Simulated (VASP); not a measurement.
A convergence study with VASP on CdF2 (fluorite): a few settings are varied, all else stays as given below, so the limit is that of these other settings. The cell's lengths are 1 % over those of the tabulated start and one atom is moved, so it is off equilibrium.

```
CELL_PARAMETERS angstrom
      0.00000     2.72195     2.72195
      2.72195     0.00000     2.72195
      2.72195     2.72195     0.00000
ATOMIC_POSITIONS crystal
  Cd 0.00000 0.00000 0.00000
  F  0.25000 0.25000 0.25000
  F  0.73887 0.76113 0.76113
```

The numbers are results of PBE GGA, VASP's PBE PAW potentials (set 64) (plane waves; VASP), not measurements. The last row used: LREAL = Auto, 700 eV cut-off, 6×6×6 Γ-centred mesh, Gaussian smearing of 0.050 eV, potentials Cd F.

Gaps are read on the run's mesh, which can miss a band edge.

```
setting                                        E (eV/atom)  pressure (GPa)  largest force (eV/Å)  gap on the mesh (eV)  plane waves
---------------------------------------------  -----------  --------------  --------------------  --------------------  -----------
ENCUT = 400, LREAL = .FALSE., PREC = Normal        -3.6398           -6.64                 0.275                 3.003          754
ENCUT = 500, LREAL = .FALSE., PREC = Normal        -3.6290            2.52                 0.268                 2.977         1034
ENCUT = 600, LREAL = .FALSE., PREC = Normal        -3.6302            2.59                 0.267                 2.977         1363
ENCUT = 700, LREAL = .FALSE., PREC = Normal        -3.6319            2.54                 0.267                 2.980         1714
ENCUT = 500, LREAL = .FALSE., PREC = Accurate      -3.6290            2.51                 0.268                 2.977         1034
ENCUT = 600, LREAL = .FALSE., PREC = Accurate          [?]            2.59                 0.267                 2.977         1363
ENCUT = 400, LREAL = Auto, PREC = Normal           -3.6392           -6.61                 0.273                 3.002          754
ENCUT = 500, LREAL = Auto, PREC = Normal           -3.6284            2.73                 0.272                 2.976         1034
ENCUT = 600, LREAL = Auto, PREC = Normal           -3.6300            2.54                 0.270                 2.977         1363
ENCUT = 700, LREAL = Auto, PREC = Normal           -3.6316            2.50                 0.263                 2.980         1714
ENCUT = 400, LREAL = Auto, PREC = Accurate         -3.6393           -6.74                 0.274                 3.003          754
ENCUT = 500, LREAL = Auto, PREC = Accurate             [?]            2.53                   [?]                 2.976         1034
ENCUT = 600, LREAL = Auto, PREC = Accurate         -3.6302            2.56                 0.269                 2.977         1363
ENCUT = 700, LREAL = Auto, PREC = Accurate         -3.6322            2.53                 0.266                 2.980         1714
```

Some entries are withheld; supply them.

- ENCUT = 500, LREAL = Auto, PREC = Accurate, E (eV/atom): -3.6298
- ENCUT = 500, LREAL = Auto, PREC = Accurate, largest force (eV/Å): 0.271
- ENCUT = 600, LREAL = .FALSE., PREC = Accurate, E (eV/atom): -3.6301

Left out are rungs that failed or repeat a setting and relaxations that didn't move; long series are thinned to 24 rows.

The compound is CdF2 in the fluorite structure. The cell was not relaxed at this level, it is distorted from the ideal structure.
